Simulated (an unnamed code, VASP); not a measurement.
# Cross-check of As between VASP and the unnamed code, part 2 of 2

One calculation is typed for both programs; each brings its own data sets. How far apart do they land? The structure shown is the end of the unnamed-code relaxation below.

VASP 6.6.1 and the unnamed code.

So far: Set-up; the unnamed code: relaxation, PBE; VASP: single point, PBE, pair 1.

## (3) VASP: single point, PBE, pair 1 (continued)

Level of this step: PBE; plane waves and PAW (As) (VASP).

Numbers of over 12 decimals in the logs are rounded to 6 here.

OUTCAR, selected parts (step 3):

```text
ion  position               nearest neighbor table
   1  0.333  0.667  0.402-   2 2.50   2 2.50   2 2.50
   2  0.667  0.333  0.350-   1 2.50   1 2.50   1 2.50

  LATTYP: Found a hexagonal cell.
 ALAT       =     3.6062387400
 C/A-ratio  =     7.3705602752

 Subroutine GETGRP returns: Found 12 space group operations
 (whereof  6 operations were pure point group operations)

The static configuration has the point symmetry C_3v.
 The point group associated with its full space group is D_3d.

 Found     12 irreducible k-points:

   k-points           NKPTS =     12   k-points in BZ     NKDIM =     12   number of bands    NBANDS=     11

   dimension x,y,z NGX =    24 NGY =   24 NGZ =  180
   dimension x,y,z NGXF=    48 NGYF=   48 NGZF=  360

   ENCUT  =  400.0 eV  29.40 Ry    5.42 a.u.   5.88  5.88 43.35*2*pi/ulx,y,z

   NELECT =      10.0000    total number of electrons

 k-points in reciprocal lattice and weights: Automatic mesh
   0.00000000  0.00000000  0.00000000       0.012
   0.11111111  0.00000000  0.00000000       0.074
   0.22222222  0.00000000  0.00000000       0.074
   0.33333333 -0.00000000  0.00000000       0.074
   0.44444444  0.00000000  0.00000000       0.074
   0.11111111  0.11111111  0.00000000       0.074
   0.22222222  0.11111111  0.00000000       0.148
   0.33333333  0.11111111  0.00000000       0.148
   0.44444444  0.11111111  0.00000000       0.074
   0.22222222  0.22222222  0.00000000       0.074
   0.33333333  0.22222222  0.00000000       0.148
   0.33333333  0.33333333  0.00000000       0.025

 dipolmoment           0.000000      0.000000      0.000004 electrons x Angstroem

 average (electrostatic) potential at core
       1 -58.1931       2 -58.1931

 E-fermi :  -3.1586

 k-point     1 :       0.0000    0.0000    0.0000
  band No.  band energies     occupation
      1     -17.4363      2.00000
      2     -11.1076      2.00000
      3      -4.4863      2.00000
      4      -3.9780      2.00000
      5      -3.9780      2.00000
      6      -2.0349      0.00000
      7      -0.4656      0.00000
      8      -0.4656      0.00000
      9       0.8999      0.00000
     10       1.1465      0.00000
    ...

 k-point     2 :       0.1111    0.0000    0.0000
  band No.  band energies     occupation
      1     -17.2730      2.00000
      2     -11.0926      2.00000
      3      -5.3148      2.00000
      4      -4.4120      2.00000
      5      -4.3209      2.00000
      6      -1.3754      0.00000
      7      -0.4228      0.00000
      8      -0.1194      0.00000
      9       1.1278      0.00000
     10       1.3405      0.00000
    ...

 k-point     3 :       0.2222    0.0000    0.0000
  band No.  band energies     occupation
      1     -16.7924      2.00000
      2     -11.2085      2.00000
      3      -6.8977      2.00000
      4      -4.9679      2.00000
      5      -4.3284      2.00000
      6      -2.0877      0.00000
      7       0.3805      0.00000
      8       0.3912      0.00000
      9       1.5816      0.00000
     10       1.9321      0.00000
    ...

  Total        0.0660256      0.0660256      0.1084847      0.0000000     -0.0000000      0.0000000
  in kB        0.3533690      0.3533690      0.5806099      0.0000000     -0.0000000      0.0000000
  external PRESSURE =       0.4291160 kB  Pullay stress =       0.0000000 kB

  energy-cutoff  :      400.00
  volume of cell :      299.36
      direct lattice vectors                 reciprocal lattice vectors
     3.606238740  0.000000000  0.000000000     0.277297226  0.160097628  0.000000000
    -1.803119370  3.123094361  0.000000000     0.000000000  0.320195257  0.000000000
     0.000000000  0.000000000 26.580000000     0.000000000  0.000000000  0.037622272

 POSITION                                       TOTAL-FORCE (eV/Angst)
 -----------------------------------------------------------------------------------
     -0.00000      2.08206     10.69535         0.000000      0.000000      0.082965
      1.80312      1.04103      9.30465        -0.000000     -0.000000     -0.082965
 -----------------------------------------------------------------------------------
    total drift:                               -0.000000      0.000000      0.000023

  FREE ENERGIE OF THE ION-ELECTRON SYSTEM (eV)
  ---------------------------------------------------
  free  energy   TOTEN  =        -9.3310059081 eV

  energy  without entropy=       -9.3310059081  energy(sigma->0) =       -9.33100591

 vacuum level on the upper side and lower side of the slab         1.415         1.415

 total charge
# of ion       s       p       d       tot
------------------------------------------
    1        1.295   1.373   0.041   2.709
    2        1.295   1.373   0.041   2.709
--------------------------------------------------
tot          2.589   2.746   0.083   5.418

[... 3 further parts left out ...]
```

The run ends at a pressure of 0.04 GPa, with forces up to 0.083 eV/Å.

## (4) Differences

Known differences besides the potentials themselves: fixed occupations in the unnamed code, narrow Gaussian smearing in VASP; the unnamed code cuts the interaction across the vacuum, VASP repeats the sheet with a dipole correction (LDIPOL); the data sets hold 30 valence electrons in the unnamed code (on its PAW soft_1 files) and 10 in VASP; the cutoff is 420 eV in the unnamed code and 400 eV in VASP. Total energies have different zeros and are not compared.

Compared:

| quantity | unnamed code | VASP | difference |
| --- | --- | --- | --- |
| gap on the k mesh (eV) | 1.635 | 1.639 | -0.004 |

Forces (eV/Å; atoms numbered as in POSCAR):

| atom | unnamed code x, y, z | VASP x, y, z |
| --- | --- | --- |
| As1 | 0.000, 0.000, 0.000 | 0.000, 0.000, 0.083 |
| As2 | 0.000, 0.000, 0.000 | 0.000, 0.000, -0.083 |

The forces differ by 48 meV/Å r.m.s., where the r.m.s. force is 0.000 eV/Å in the unnamed code and 0.048 eV/Å in VASP: the atoms lie near their places of rest in the unnamed code, so a percentage would say little (all taken over all components). A gap on the mesh is an upper bound, since the band edges may lie between its points. Where the cell holds vacuum, a pressure given here is an average over it and none of the material.

## (5) the unnamed code: relaxation, PBE

This run makes the geometry at which the two programs are then compared.

The structure compared here is the end of the unnamed-code relaxation.

File input.yaml:

```yaml
crystal:
  lattice:
    - [3.61, 0.0, 0.0]
    - [-1.805, 3.12635, 0.0]
    - [0.0, 0.0, 20.0]
  atoms:
    - { symbol: As, position: [0.333333, 0.666667, 0.53475] }
    - { symbol: As, position: [0.666667, 0.333333, 0.46525] }
  periodic: [true, true, false]
kpoints:
  mp_grid: { grid: [9, 9, 1] }
hamiltonian:
  xc: pbe
  pseudopotentials: { kind: paw, paw: { folder: soft_1 } }
scf:
  occupations: { method: gaussian, width: 0.02 }
output:
  forces: true
  stress: true
  eigenvalues: true
relax:
  adjacent_minimum: "off"
  f_tol: 0.005
  max_steps: 80
  cell: { stress_2d_tol: 0.02 }
```

Started as:

```console
$ dft run input.yaml --threads 4 --pin off --max-ram 16384MiB --backend cpu --events-out ev --progress --plain --runs-dir out
```

The program printed:

```text
[...]
° read free of the cell's end (the report's vacuum.weakly_bound_levels)
--- Relaxed structure (4 steps of the walk, 3 accepted, 1 SCFs on fresh bases) ---
[...]
cell:  # Å, volume = 299.3605 Å³
    - [3.606239, 0.0, 0]
    - [-1.803119, 3.123094, 0]
    - [0, 0, 26.58]
  atoms:
    - { symbol: As, position: [0.333333, 0.666667, 0.402383] }
    - { symbol: As, position: [0.666667, 0.333333, 0.350062] }
[key lines of the parts left out:]
SCF converged after 6 iterations
Free energy (F): -9712.279878 eV
Fermi energy:    -4.550941 eV
P = ½ c Tr σ = -0.0002 N/m
```

Wall time 4.9 s (4 threads of Intel Xeon Platinum 8488C (Sapphire Rapids), shared host); peak memory 0.64 GiB.

## (6) VASP: single point, PBE, pair 2

The same cell, functional, mesh and smearing now go to VASP, with its own data sets.

File INCAR:

```
SYSTEM = As
PREC = Accurate
ENCUT = 400
EDIFF = 1E-06
NELM = 120
ISMEAR = 0
SIGMA = 0.02
LREAL = .FALSE.
ALGO = Normal
GGA = PE
NBANDS = 11
LORBIT = 11
LWAVE = .FALSE.
LCHARG = .FALSE.
ISIF = 2
LDIPOL = .TRUE.
IDIPOL = 3
DIPOL = 0.5 0.5 0.376
LVHAR = .TRUE.
LASPH = .TRUE.
GGA_COMPAT = .FALSE.
EFERMI = MIDGAP
NELMDL = -8
KPAR = 2
```

File POSCAR:

```
As
1.0
    3.6062387400      0.0000000000      0.0000000000
   -1.8031193700      3.1230943609      0.0000000000
    0.0000000000      0.0000000000     26.5800000000
As
2
Direct
    0.3333333333      0.6666666667      0.4023834960
    0.6666666667      0.3333333333      0.3500619517
```

File KPOINTS:

```
Automatic mesh
0
Gamma
9 9 1
0 0 0
```

The projector-augmented-wave data sets are As (PBE family, release 64).

Started as:

```console
$ mpirun -np 2 vasp_std
```

The program printed:

```text
[... set-up lines as in an earlier step ...]
 entering main loop
       N       E                     dE             d eps       ncg     rms          rms(c)
DAV:   1     0.595218436026E+02    0.59522E+02   -0.23995E+03   264   0.462E+02
DAV:   2    -0.265643614998E+01   -0.62178E+02   -0.55933E+02   413   0.888E+01
[... 19 cycles as in an earlier step ...]
   1 F= -.93310059E+01 E0= -.93310059E+01  d E =0.000000E+00
```

From OUTCAR (step 6):

```text
[... 6 parts as in an earlier step ...]

[... 1 further part left out ...]
[key lines of the parts left out:]
E-fermi :  -3.1586
```

The run ends at a pressure of 0.04 GPa, with forces up to 0.083 eV/Å.

## (7) Comparison

What differs besides the data sets and the points named for the pairs above, as far as they apply: the data sets hold 30 valence electrons in the unnamed code (on its PAW soft_1 files) and 10 in VASP; the unnamed code takes its cutoff from its data sets, VASP runs at 400 eV. Total energies have different zeros and are not compared.

Compared:

| quantity | unnamed code | VASP | difference |
| --- | --- | --- | --- |
| gap on the k mesh (eV) | 1.635 | 1.639 | -0.004 |

Forces (eV/Å; atoms numbered as in POSCAR):

| atom | unnamed code x, y, z | VASP x, y, z |
| --- | --- | --- |
| As1 | 0.000, 0.000, 0.000 | 0.000, 0.000, 0.083 |
| As2 | 0.000, 0.000, 0.000 | 0.000, 0.000, -0.083 |

The forces differ by 48 meV/Å r.m.s., where the r.m.s. force is 0.000 eV/Å in the unnamed code and 0.048 eV/Å in VASP: the atoms lie near their places of rest in the unnamed code, so a percentage would say little (all taken over all components). A gap on the mesh is an upper bound, since the band edges may lie between its points. Where the cell holds vacuum, a pressure given here is an average over it and none of the material.

## (8) Summary of results

| Property | Result |
| --- | --- |
| r.m.s. force difference (single point, PBE, pair 1) | 48 meV/Å |
| r.m.s. force difference (single point, PBE, pair 2) | 48 meV/Å |

The r.m.s. force difference is 48 meV/Å (single point, PBE, pair 1), beyond the 12 meV/Å picked in this series as the mark of a large difference. The data sets hold unlike numbers of valence electrons (30 in the unnamed code and 10 in VASP), so part of the differences may come from the potentials. What causes the difference of the single point, PBE, pair 1 pair stays open here. What causes the difference of the single point, PBE, pair 2 pair stays open here. Pairs 1 and 2 hold one cell, so they aren't independent. How closely two codes agree says nothing of how well the functional describes the real material.

[Lines on the potential files, build, host, timing and source positions are cut from VASP's logs without a mark.]

[Logs are printed without paths, hosts, clocks, repeated set-up lines and the standing remarks that a program may print on its own settings, such as how far it seeks lower states.]

[Hosts, paths, dates, database ids (printed as entryN), source tags and the programs' standing remarks are cut or masked in the printed files.]

[VASP runs that did not converge can be left out without a line of their own.]
